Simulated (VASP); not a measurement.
A run of VASP 6.6.1:

Contents of INCAR:

```
  PREC = Accurate
  ENCUT = 520
  EDIFF = 1E-7
  ISMEAR = 0
  SIGMA = 0.1
  LREAL = F
  LASPH = T
  NELM = 100
  ALGO = Fast
  ISIF = 2
  LWAVE = F
  LCHARG = F
  GGA = PE
  NBANDS = 52
```

Contents of KPOINTS:

```
regular mesh
0
Gamma
  3 3 1
```

POSCAR

```
KRb2MoF6
1.0
   -6.0998780000      0.0000000000      0.0000000000
   -2.8886420000      5.5638510000      0.0000000000
    0.0000000000      0.0000000000    -14.4328160000
Mo K Rb F
1 1 2 6
Direct
    0.5812103658      0.7831045440      0.6495706035
    0.3158901146      0.3129819616      0.9554616369
    0.7310186396      0.6921748983      0.0318418803
    0.9710323759      0.1152209144      0.7588599481
    0.7058831352      0.2796099320      0.9517661695
    0.0697267030      0.7972208458      0.0336050844
    0.8351397719      0.6474001550      0.5585034133
    0.2922877478      0.1448173217      0.6417390757
    0.4396349801      0.5820351767      0.6587875852
    0.5591520225      0.8913371332      0.7955633883
```

Potentials or basis: VASP PAW PBE potentials, release 64 (Mo_sv, K_sv, Rb_sv, F).

The run is started by

```console
$ cat potpaw_PBE.64/Mo_sv/POTCAR potpaw_PBE.64/K_sv/POTCAR potpaw_PBE.64/Rb_sv/POTCAR potpaw_PBE.64/F/POTCAR > POTCAR
$ mpirun -np 1 vasp_std > vasp.out
```

Hardware: 1 thread of AMD EPYC 7R13 Processor (Zen 3) (shared host).

Estimate the wall time of this run.

Wall time 7.7 min on 1 thread of AMD EPYC 7R13 Processor (Zen 3), with other jobs on the host, peak memory 0.6 GiB. Counts: scf iterations 31, k points 5.
